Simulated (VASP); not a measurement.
All values below come from PBE GGA, VASP's PBE PAW potentials (set 64) (plane waves; VASP).

VASP ran on this input.

**INCAR**
```
SYSTEM = LaB
PREC = Accurate
ENCUT = 520
EDIFF = 1E-7
NELM = 100
ALGO = Normal
LREAL = .FALSE.
LASPH = .TRUE.
ISMEAR = 0
SIGMA = 0.05
GGA = PE
LMAXMIX = 6
LWAVE = .FALSE.
LCHARG = .FALSE.
LORBIT = 11
ICHARG = 11
```

KPOINTS:
```
k-points along high-symmetry lines
15
Line-mode
Reciprocal
  0.000000   0.000000   0.000000 ! GAMMA
  0.500000   0.000000   0.500000 ! X

  0.500000   0.000000   0.500000 ! X
  0.625000   0.250000   0.625000 ! U

  0.375000   0.375000   0.750000 ! K
  0.000000   0.000000   0.000000 ! GAMMA

  0.000000   0.000000   0.000000 ! GAMMA
  0.500000   0.500000   0.500000 ! L

  0.500000   0.500000   0.500000 ! L
  0.500000   0.250000   0.750000 ! W

  0.500000   0.250000   0.750000 ! W
  0.500000   0.000000   0.500000 ! X
```

POSCAR:
```
LaB
4.0089030
  0.0000000000   0.7071067836   0.7071067836
  0.7071067836   0.0000000000   0.7071067836
  0.7071067836   0.7071067836   0.0000000000
La B
1 1
direct
  0.0000000000   1.0000000000   0.0000000000
  0.5000000000   0.5000000000   0.5000000000
```

POTCAR, in this order: La B (PBE.64 set). Program: vasp_std. Read from the step before: CHGCAR.

The run wrote:

### OUTCAR
```
 ion  position               nearest neighbor table
   1  0.000  0.000  0.000-   2 2.83   2 2.83   2 2.83   2 2.83   2 2.83   2 2.83
   2  0.500  0.500  0.500-   1 2.83   1 2.83   1 2.83   1 2.83   1 2.83   1 2.83
  LATTYP: Found a face centered cubic cell.
 ALAT       =     5.6694450120
 Subroutine PRICEL returns:
 Original cell was already a primitive cell.
 Subroutine GETGRP returns: Found 48 space group operations
The static configuration has the point symmetry O_h .
The dynamic configuration has the point symmetry O_h .
 Subroutine INISYM returns: Found 48 space group operations
   k-points           NKPTS =     90   k-points in BZ     NKDIM =     90   number of bands    NBANDS=     11
   number of dos      NEDOS =    301   number of ions     NIONS =      2
   total plane-waves  NPLWV =  27000
   dimension x,y,z NGX =    30 NGY =   30 NGZ =   30
   dimension x,y,z NGXF=    60 NGYF=   60 NGZF=   60
   ions per type =               1   1
   PREC   = accura    normal or accurate (medium, high low for compatibility)
   ISTART =      0    job   : 0-new  1-cont  2-samecut
   ICHARG =     11    charge: 1-file 2-atom 10-const
   ISPIN  =      1    spin polarized calculation?
   LNONCOLLINEAR =      F non collinear calculations
   LSORBIT =      F    spin-orbit coupling
   INIWAV =      1    electr: 0-lowe 1-rand  2-diag
   ENCUT  =  520.0 eV  38.22 Ry    6.18 a.u.   7.45  7.45  7.45*2*pi/ulx,y,z
   NELM   =    100;   NELMIN=  2; NELMDL= -5     # of ELM steps
   EDIFF  = 0.1E-06   stopping-criterion for ELM
   LREAL  =      F    real-space projection
   NLSPLINE    = F    spline interpolate recip. space projectors
   LMAXMIX     =    6 max onsite mixed and CHGCAR
   VOSKOWN=      0    Vosko Wilk Nusair interpolation
   EDIFFG = 0.1E-05   stopping-criterion for IOM
   NSW    =      0    number of steps for IOM
   NBLOCK =      1;   KBLOCK =      1    inner block; outer block
   IBRION =     -1    ionic relax: 0-MD 1-quasi-New 2-CG
   NFREE  =      0    steps in history (QN), initial steepest desc. (CG)
   ISIF   =      2    stress and relaxation
   ISYM   =      2    0-nonsym 1-usesym 2-fastsym
   TEIN   =    0.0    initial temperature
   TEBEG  =    0.0;   TEEND  =   0.0 temperature during run
...
```

### OSZICAR
```
       N       E                     dE             d eps       ncg     rms          rms(c)
DAV:   1     0.119062316147E+03    0.11906E+03   -0.51546E+03  1996   0.171E+03
DAV:   2    -0.131444835394E+01   -0.12038E+03   -0.11810E+03  2964   0.232E+02
DAV:   3    -0.929462526660E+01   -0.79802E+01   -0.73950E+01  2884   0.957E+01
DAV:   4    -0.981247862790E+01   -0.51785E+00   -0.49227E+00  3615   0.195E+01
DAV:   5    -0.983921174225E+01   -0.26733E-01   -0.26539E-01  3254   0.428E+00
DAV:   6    -0.984102185443E+01   -0.18101E-02   -0.18081E-02  3400   0.989E-01
DAV:   7    -0.984110352013E+01   -0.81666E-04   -0.81651E-04  3133   0.223E-01
DAV:   8    -0.984111027586E+01   -0.67557E-05   -0.67557E-05  3416   0.691E-02
DAV:   9    -0.984111065690E+01   -0.38104E-06   -0.38028E-06  3104   0.146E-02
DAV:  10    -0.984111068466E+01   -0.27754E-07   -0.28391E-07  2808   0.453E-03
   1 F= -.98411107E+01 E0= -.98399542E+01  d E =-.231297E-02
```

**OUTCAR**
```
 val. band max:        6.8939045578   @ k =   0.2857   0.0000   0.2857

 cond. band min:       6.9213680338   @ k =   0.5804   0.1607   0.5804



 k-point     1 :       0.0000    0.0000    0.0000
  band No.  band energies     occupation
      1     -25.2531      2.00000
      2      -8.6140      2.00000
      3      -8.6140      2.00000
      4      -8.6140      2.00000
      5       0.0682      2.00000
      6       7.5816      0.00000
      7       7.5816      0.00000
      8       7.5816      0.00000
      9       8.6083      0.00000
     10       8.6083      0.00000
     11       8.6127      0.00000

 k-point     2 :       0.0357    0.0000    0.0357
  band No.  band energies     occupation
      1     -25.2515      2.00000
      2      -8.6272      2.00000
      3      -8.6181      2.00000
      4      -8.6181      2.00000
      5       0.1028      2.00000
      6       7.4463      0.00000
      7       7.5494      0.00000
      8       7.5494      0.00000
      9       8.5113      0.00000
     10       8.6635      0.00000
     11       8.6694      0.00000

 k-point     3 :       0.0714    0.0000    0.0714
  band No.  band energies     occupation
      1     -25.2468      2.00000
      2      -8.6654      2.00000
      3      -8.6304      2.00000
      4      -8.6304      2.00000
      5       0.2030      2.00000
      6       7.0993      0.00000
      7       7.4747      0.00000
      8       7.4747      0.00000
      9       8.3075      0.00000
     10       8.8023      0.00000
     11       8.8409      0.00000

 k-point     4 :       0.1071    0.0000    0.1071
  band No.  band energies     occupation
      1     -25.2391      2.00000
      2      -8.7254      2.00000
      3      -8.6500      2.00000
      4      -8.6500      2.00000
      5       0.3578      2.00000
      6       6.6549      2.00000
      7       7.3936      0.00000
      8       7.3936      0.00000
      9       8.0683      0.00000
     10       8.9744      0.00000
...
```

The density is held fixed in this step, so its total energy and stress have no physical meaning. The bands are those of a metal: band 6 is empty at Γ and filled further along the path. The printed "val. band max" and "cond. band min" are only the levels next to the Fermi level on this path, not the edges of a gap.

The structure was generated: LaB was put into the rock salt type (Fm-3m), which need not be its known phase. It was relaxed first, which changed the volume by -27 %.
